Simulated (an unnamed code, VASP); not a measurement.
# WS2 in two plane-wave programs, part 2 of 2

One calculation is typed for both programs; each brings its own data sets. How far apart do they land? The cell is taken from a series of runs on this material, whose earlier steps may have relaxed, scaled, displaced or heated it; both programs get it as it stands.

VASP 6.6.1 and the unnamed code.

So far: Set-up; VASP: single point, PBE, spin-orbit coupling.

## Step 3: unnamed code: single point, PBE, spin-orbit coupling

Level of this step: the unnamed code beside VASP: Kohn-Sham DFT, plane waves, PBE, spin-orbit coupling (unnamed code).

The unnamed code runs on its fully relativistic PAW (standard-fr) files.

The same cell, functional, mesh and smearing now go to the unnamed code, which takes its cutoff from its data sets.

The input, input.yaml:

```yaml
crystal:
  lattice:
    - [3.1558784816, 0.0, 0.0]
    - [-1.5779392408, 2.7330709363, 0.0]
    - [0.0, 0.0, 53.8]
  atoms:
    - { symbol: W, position: [0.3333333333, 0.6666666667, 0.3870100169] }
    - { symbol: S, position: [0.6666666667, 0.3333333333, 0.4162776184] }
    - { symbol: S, position: [0.6666666667, 0.3333333333, 0.3577055322] }
    - { symbol: W, position: [0.6666666667, 0.3333333333, 0.5] }
    - { symbol: S, position: [0.3333333333, 0.6666666667, 0.5292536339] }
    - { symbol: S, position: [0.3333333333, 0.6666666667, 0.4707463661] }
    - { symbol: W, position: [0.3333333333, 0.6666666667, 0.6129899831] }
    - { symbol: S, position: [0.6666666667, 0.3333333333, 0.6422944678] }
    - { symbol: S, position: [0.6666666667, 0.3333333333, 0.5837223816] }
  periodic: [true, true, false]
kpoints:
  mp_grid: { grid: [9, 9, 1] }
  band_path:
    path:
      - [0.0, 0.0, 0.0]
      - [0.5, 0.0, 0.0]
      - [0.3333333333, 0.3333333333, 0.0]
      - [0.1666666667, 0.1666666667, 0.0]
    npoints: 1
hamiltonian:
  xc: pbe
scf:
  occupations: { method: fermi_dirac, width: 0.02 }
  n_extra_bands: 14
magnetization:
  noncollinear: true
  spin_orbit: true
output:
  eigenvalues: true
  forces: true
  stress: true
  write_density: true
  write_potential: true
  elf: true
  volumetric_format: npy
```

Command:

```bash
$ dft run input.yaml --threads 3 --pin off --max-ram 92160MiB --backend cuda --events-out ev --progress --plain --runs-dir out --devices 1 --max-vram 13GiB
```

Numbers of over 12 decimals in the logs are rounded to 6 here.

The program printed:

```text
scf.n_extra_bands = 14 over 78 filled bands (N_el = 78.0): the run solves 92 bands
GPUs: using 1 of 1 available (devices: 1).
Engine: dft, x86_64-unknown-linux-gnu
Pseudopotentials: kind: paw_fr
Pseudopotential: W, paw_fr, valence charge 14, recommended cutoff 420 eV (normal), W.paw#standard-fr
Pseudopotential: S, paw_fr, valence charge 6, recommended cutoff 420 eV (normal), S.paw#standard-fr
Functional definition: PBE
  parameter kappa = 0.804
  parameter beta = 0.066725
  exchange = pbe_x(kappa = kappa, mu = beta*pi^2/3)
  correlation = pbe_c(beta = beta)
non-collinear run that drives no moment, with spin-orbit: no starting moment large enough to seed its density (crystal.atoms[].spin), no starting occupations that ask for one, no magnetisation constraint and no magnetic field, so the semilocal B_xc is pinned to zero
device memory: the entry about to start is reckoned to put 7.9 GiB on a device that reports 39.1 GiB free (of which the cap on the GPU budget leaves the run 13.0 GiB)
GPU FFT provider: cuFFT
GPU libraries: cuBLAS 13.8.2, cuFFT 12.4.0, cuSOLVER 12.3.4
Crystal: 9 atoms, lattice volume = 464.038 Å³
Basis set: ecut = 420 eV, 8963 PW (Γ), exchange–correlation on 48×48×720 points (8 copies of the dense FFT grid, shifted against one another)
Bands: 92, of which v1, the nominal top of the filled ones, is band 78 counted from 1 (77 counted from 0)
Symmetry: 12 space group operations + 12 with time reversal
Magnetic group: BNS 187.210 (UNI 1440), of the structure as read, at distance tolerance 7.7e-5 Å
k-points: 12 of 81 (time reversal used)
Projection manifold: j_resolved (fully-relativistic pseudo-atomic orbitals)
Non-local potential: W, projectors of the file, l = 0: 3, l = 1: 4, l = 2: 4, l = 3: 2
Non-local potential: S, projectors of the file, l = 0: 2, l = 1: 4, l = 2: 4
PAW form: soft (Blöchl's): semilocal exchange-correlation on the pseudo side does not see the compensation charge
PAW one-centre angular grid: W, 590 points (default); XC on 64 Gauss nodes
PAW one-centre angular grid: S, 110 points (default); XC on 64 Gauss nodes
Initial density: superposition of atomic densities (neutral atoms: chi_scale 0, normalization atom)
Initial wavefunctions: pseudopotential atomic-orbital guess
GPU buffer pool allocated for 207360 grid points (all kernels)
GPU transforms: local potential and band sums: pruned to the plane-wave sphere, on 24×24×360
Functional: x = pbe(κ = 0.804, μ = 0.219515), c = pbe(β = 0.066725)
SCF iter   1: F=—  HF=-36649.097437 eV  |F-HF|=—  |Δ(HF+E_count)|=         —  Δρ=2.73e-2  dr2=3.77e0  dr2_m=0.00e0 (ungated)  ethr=3.10e-3  |M|=0.00e0 ∫|m|=0.00e0 μB  |m|>n=0.0e0 m-floor=0.0e0 τ_xc=0.0e0  β_m=0.30  ⟨swp⟩=11.5  Hψ=7852  notcnv=0
preconditioner: auto → Resta (q_TF=auto, 2.027 Å⁻¹)  ε∞=3.2  [insulator: Δε(μ)=1.180 eV  Ē_g=8.573 eV  σ=0.020 eV  W_gap=1.00  n_scr=34 (ndim 8)  ℏωp=12.7 eV  f_vac=0.647  D(μ)=0.00/eV (n_scr^D=0)  ε∞_Penn≈3.2  vacuum switching on, ρ_ref=5.3e-3 e/Å³]
spin=Noncollinear: Resta preconditioning applied to the charge; magnetization (m_x, m_y, m_z) channels mix plain (no charge-response kernel on spin).
SCF iter   2: F=—  HF=-36648.338192 eV  |F-HF|=—  |Δ(HF+E_count)|=   7.59e-1  Δρ=1.65e-2  dr2=1.33e0  dr2_m=0.00e0 (ungated)  ethr=3.10e-3  |M|=0.00e0 ∫|m|=0.00e0 μB  |m|>n=0.0e0 m-floor=0.0e0 τ_xc=0.0e0  β_m=0.47  ⟨swp⟩=3.6  Hψ=2152  notcnv=0  defer=79
SCF iter   3: F=—  HF=-36647.992099 eV  |F-HF|=—  |Δ(HF+E_count)|=   3.46e-1  Δρ=7.15e-3  dr2=2.34e-1  dr2_m=0.00e0 (ungated)  ethr=1.70e-3  |M|=0.00e0 ∫|m|=0.00e0 μB  |m|>n=0.0e0 m-floor=0.0e0 τ_xc=0.0e0  β_m=0.47  ⟨swp⟩=3.2  Hψ=2309  notcnv=0  defer=79
SCF iter   4: F=—  HF=-36647.960369 eV  |F-HF|=—  |Δ(HF+E_count)|=   3.17e-2  Δρ=2.24e-3  dr2=2.02e-2  dr2_m=0.00e0 (ungated)  ethr=3.00e-4  |M|=0.00e0 ∫|m|=0.00e0 μB  |m|>n=0.0e0 m-floor=0.0e0 τ_xc=0.0e0  β_m=0.66  ⟨swp⟩=3.7  Hψ=2731  notcnv=0  defer=79
SCF iter   5: F=—  HF=-36647.961363 eV  |F-HF|=—  |Δ(HF+E_count)|=   9.94e-4  Δρ=5.23e-4  dr2=6.79e-3  dr2_m=0.00e0 (ungated)  ethr=2.59e-5  |M|=0.00e0 ∫|m|=0.00e0 μB  |m|>n=0.0e0 m-floor=0.0e0 τ_xc=0.0e0  β_m=0.62  ⟨swp⟩=4.0  Hψ=2830  notcnv=0  defer=79
SCF iter   6: F=—  HF=-36647.961171 eV  |F-HF|=—  |Δ(HF+E_count)|=   1.92e-4  Δρ=2.93e-4  dr2=2.01e-3  dr2_m=0.00e0 (ungated)  ethr=8.70e-6  |M|=0.00e0 ∫|m|=0.00e0 μB  |m|>n=0.0e0 m-floor=0.0e0 τ_xc=0.0e0  β_m=0.59  ⟨swp⟩=4.0  Hψ=2094  notcnv=0  defer=79
SCF iter   7: F=—  HF=-36647.961229 eV  |F-HF|=—  |Δ(HF+E_count)|=   5.75e-5  Δρ=1.07e-4  dr2=9.86e-5  dr2_m=0.00e0 (ungated)  ethr=2.58e-6  |M|=0.00e0 ∫|m|=0.00e0 μB  |m|>n=0.0e0 m-floor=0.0e0 τ_xc=0.0e0  β_m=0.78  ⟨swp⟩=2.8  Hψ=1764  notcnv=0  defer=79
SCF iter   8: F=—  HF=-36647.961438 eV  |F-HF|=—  |Δ(HF+E_count)|=   2.09e-4  Δρ=3.16e-5  dr2=1.64e-5  dr2_m=0.00e0 (ungated)  ethr=1.26e-7  |M|=0.00e0 ∫|m|=0.00e0 μB  |m|>n=0.0e0 m-floor=0.0e0 τ_xc=0.0e0  β_m=0.79  ⟨swp⟩=3.2  Hψ=2487  notcnv=0  defer=79
[...]
SCF iter  11: F=-36647.961440 eV  HF=-36647.961440 eV  |F-HF|=1.32e-8  |Δ(HF+E_count)|=   6.07e-8  Δρ=1.98e-6  dr2=2.92e-8  dr2_m=0.00e0 (ungated)  ethr=1.28e-10  |M|=0.00e0 ∫|m|=0.00e0 μB  |m|>n=0.0e0 m-floor=0.0e0 τ_xc=0.0e0  ⟨swp⟩=31.4  Hψ=15077  notcnv=0
SCF 1 converged in 11 iterations: F = -36647.961440 eV  dr2 = 2.92e-8
  greatest PAW one-centre occupation: 1.000 electrons in one spin orbital (limit 2), on the W atom at site 6 (counted from 0), in its partial waves of l = 0
concurrent solve slots: 2 of 3 are kept, ahead of what memory takes: no pass of the eigensolver takes more rounds on 2
device memory: the entry about to start is reckoned to put 3.3 GiB on a device that reports 33.2 GiB free (of which the cap on the GPU budget leaves the run 13.0 GiB)
NSCF: frozen V_eff on 4 k-points
WARN: The input density's exchange-correlation potential varies sharply where the density is thin. Do not read a vacuum level from v_tot or v_xc, or from such a field of the output density. On a cell that repeats whose density bears no net charge and no dipole along the vacuum's axis use v_es (v_loc + v_h of the components); under efield.dipole_correction with no amplitude use v_es + v_field, which holds any external [...]
SCF converged after 11 iterations
Magnetization: |M| = 0.0000 μB,  M = (+0.0000, +0.0000, +0.0000) μB
Absolute magnetization: 0.0000 μB (∫|m|)
  site 0: m = (+0.0000, +0.0000, +0.0000) μB, |m| = 0.0000 μB  (R = 0.99 Å)
  site 1: m = (+0.0000, +0.0000, +0.0000) μB, |m| = 0.0000 μB  (R = 0.99 Å)
  site 2: m = (+0.0000, +0.0000, +0.0000) μB, |m| = 0.0000 μB  (R = 0.99 Å)
  site 3: m = (+0.0000, +0.0000, +0.0000) μB, |m| = 0.0000 μB  (R = 0.99 Å)
  site 4: m = (+0.0000, +0.0000, +0.0000) μB, |m| = 0.0000 μB  (R = 0.99 Å)
  site 5: m = (+0.0000, +0.0000, +0.0000) μB, |m| = 0.0000 μB  (R = 0.99 Å)
  site 6: m = (+0.0000, +0.0000, +0.0000) μB, |m| = 0.0000 μB  (R = 0.99 Å)
  site 7: m = (+0.0000, +0.0000, +0.0000) μB, |m| = 0.0000 μB  (R = 0.99 Å)
  site 8: m = (+0.0000, +0.0000, +0.0000) μB, |m| = 0.0000 μB  (R = 0.99 Å)
Free energy (F): -36647.961440 eV
Harris-Foulkes:  -36647.961440 eV  (|F-HF|=1.32e-8)
Internal energy: -36647.961440 eV  (E = F + TS)
E sigma→0 (E₀):  -36647.961440 eV
Fermi energy:    -4.547992 eV
--- Per-component energies (eV) ---
  E_band       = -1876.784078
  E_kinetic    = 2000.972285
  E_local      = -487657.081382  (includes V_loc(G=0)·N_el)
  E_nonlocal   = 157.506068
  E_hartree    = 242634.706088
  E_xc         = -1386.638837
  E_vxc        = -1246.250108  (∫ρ·V_xc dr)
  E_paw        = -29351.407823  (= ΣΔE_a)
  E_vpaw       = -401.325944  (= ΣTr[D̂ρ^β])
  E_aug_tail   = -0.000190  (compensation charges beyond the density's cutoff)
  E_ewald      = 236953.982351
  E_smearing   = -0.000000  (= −TS)
  E_closure    = -0.000000  (closes the sum)
  Σ components = -36647.961440   (vs F -36647.961440, Δ=0.00e0)
--- Forces (eV/Å), atoms counted from 1 ---
  atom   1  W     -0.00000000     0.00000000    -0.08932341
  atom   2  S     -0.00000000    -0.00000000    -0.02021302
  atom   3  S      0.00000000    -0.00000000    -0.11667462
  atom   4  W     -0.00000000    -0.00000000    -0.00000000
  atom   5  S      0.00000000     0.00000000    -0.00179639
  atom   6  S      0.00000000     0.00000000     0.00179639
  atom   7  W     -0.00000000     0.00000000     0.08932341
  atom   8  S     -0.00000000    -0.00000000     0.11667462
  atom   9  S      0.00000000    -0.00000000     0.02021302
  max |Σ_I F_I| component: 1.39e-17 eV/Å
--- 2D stress c σ (N/m, compression-positive) ---
        6.693843       0.000000       0.000000
       -0.000000       6.693843       0.000000
        0.000000       0.000000       0.000000
  P = ½ c Tr σ = 6.6938 N/m
--- Band table (eV; the first three rows and the last of 12) ---
  k-point 0: bands = [... 74 lower, -5.4809, -5.4809, -5.1142, -5.1142, -2.8680, -2.8680, -2.8503, -2.8503, ... 10 higher]
  k-point 1: bands = [... 74 lower, -5.6917, -5.6917, -5.4842, -5.4842, -3.1589, -3.1589, -3.1028, -3.1028, ... 10 higher]
  k-point 2: bands = [... 74 lower, -6.3751, -6.3751, -6.3624, -6.3624, -3.6662, -3.6662, -3.4277, -3.4277, ... 10 higher]
  k-point 11: bands = [... 74 lower, -5.9035, -5.4876, -5.4859, -5.4616, -3.8185, -3.8046, -3.7985, -3.7755, ... 10 higher]
```

Wall time 11 s (1 × NVIDIA H100 80GB HBM3 (shared by up to 6 runs) with 3 threads of AMD EPYC 7R13 (Zen 3), shared host); peak memory 1.5 GiB.

The column dr2 measures how far the density is from self-consistency, as an energy; F and HF (Harris–Foulkes) agree once it is small.

## Step 4: Side by side

Known differences besides the potentials themselves: spin-orbit coupling enters by fully relativistic files in the unnamed code and inside the spheres in VASP; the unnamed code cuts the interaction across the vacuum, VASP repeats the sheet with a dipole correction (LDIPOL); the data sets hold 78 valence electrons in the unnamed code (on its fully relativistic PAW (standard-fr) files) and 54 in VASP; the cutoff is 420 eV in the unnamed code and 520 eV in VASP. Total energies have different zeros and are not compared.

Both answers:

| quantity | unnamed code | VASP | difference |
| --- | --- | --- | --- |
| gap on the k mesh (eV) | 1.181 | 1.200 | -0.019 |

Forces (eV/Å; atoms numbered as in POSCAR):

| atom | unnamed code x, y, z | VASP x, y, z |
| --- | --- | --- |
| W1 | 0.000, 0.000, -0.089 | 0.000, 0.000, -0.091 |
| W2 | 0.000, 0.000, 0.000 | 0.000, 0.000, 0.000 |
| W3 | 0.000, 0.000, 0.089 | 0.000, 0.000, 0.091 |
| S4 | 0.000, 0.000, -0.020 | 0.000, 0.000, -0.074 |
| S5 | 0.000, 0.000, -0.117 | 0.000, 0.000, -0.061 |
| S6 | 0.000, 0.000, -0.002 | 0.000, 0.000, -0.055 |
| S7 | 0.000, 0.000, 0.002 | 0.000, 0.000, 0.055 |
| S8 | 0.000, 0.000, 0.117 | 0.000, 0.000, 0.061 |
| S9 | 0.000, 0.000, 0.020 | 0.000, 0.000, 0.074 |

The forces differ by 26 meV/Å r.m.s., which is 65.7 % of the r.m.s. force of 0.039 eV/Å (both taken over all components). A gap on the mesh is an upper bound, since the band edges may lie between its points. Where the cell holds vacuum, a pressure given here is an average over it and none of the material.

## Step 5: Further runs

Further runs change the set-up of one program: the unnamed code's method, potentials or start, or VASP's data sets, cutoff or form of LDA. The table gives the unnamed code less VASP for each quantity, since a change that brings one quantity closer may part another.

| run | r.m.s. force difference (meV/Å) | gap on the k mesh (eV) |
| --- | --- | --- |
| as above | 26 | -0.019 |
| VASP with the data sets W_sv and S and a cutoff of 400 eV | 15 | -0.015 |

## Step 6: What came out

```
r.m.s. force difference (single point, PBE, spin-orbit coupling) : 26 meV/Å
```

The r.m.s. force difference is 26 meV/Å (single point, PBE, spin-orbit coupling), beyond the 12 meV/Å picked in this series as the mark of a large difference. The data sets hold unlike numbers of valence electrons (78 in the unnamed code and 54 in VASP), so part of the differences may come from the potentials. Single point, PBE, spin-orbit coupling, VASP with the data sets W_sv and S and a cutoff of 400 eV: r.m.s. force difference goes from 26 to 15 meV/Å. How closely two codes agree says nothing of how well the functional describes the real material.

[Lines on the potential files, build, host, timing and source positions are cut from VASP's logs without a mark.]

[Logs are printed without paths, hosts, clocks, repeated set-up lines and the standing remarks that a program may print on its own settings, such as how far it seeks lower states.]

[Hosts, paths, dates, database ids (printed as entryN), source tags and the programs' standing remarks are cut or masked in the printed files.]

[VASP runs that did not converge can be left out without a line of their own.]
